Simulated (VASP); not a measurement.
```xyz
6
Lattice="-2.8261 2.8261 4.5060 2.8261 -2.8261 4.5060 2.8261 2.8261 -4.5060" Properties=species:S:1:pos:R:3 pbc="T T T"
Ge     0.0000     0.0000     0.0000
Ge     0.0000     2.8261     2.2530
S      1.4131     1.5275     3.3795
S      1.5275    -1.4131     5.6325
S      1.4131     1.2986    -1.1265
S      1.2986     4.2392     1.1265
```

Computed with r2SCAN meta-GGA, VASP's PBE PAW potentials (set 64) (plane waves; VASP). Settings: 400 eV cut-off, 6×6×6 Γ-centred mesh, tetrahedra with Blöchl corrections, potentials Ge_d S.

The cores are frozen, which limits the accuracy of field gradients.

**Question.** Give the principal components of the electric field gradient (V/Å²) and the asymmetry η at each nucleus.

**Answer.** 
| atom | Vxx | Vyy | Vzz | η |
|---|---|---|---|---|
| Ge1 | -9.4 | -9.4 | 18.9 | 0.00 |
| Ge2 | -9.4 | -9.4 | 18.9 | 0.00 |
| S3 | 143.1 | 32.1 | -175.2 | 0.63 |
| S4 | 143.1 | 32.1 | -175.2 | 0.63 |
| S5 | 143.1 | 32.1 | -175.2 | 0.63 |
| S6 | 143.1 | 32.1 | -175.2 | 0.63 |

The structure comes from a computed database's GeS2 entry (I-42d); how it stands against other phases isn't given here. It was relaxed first.
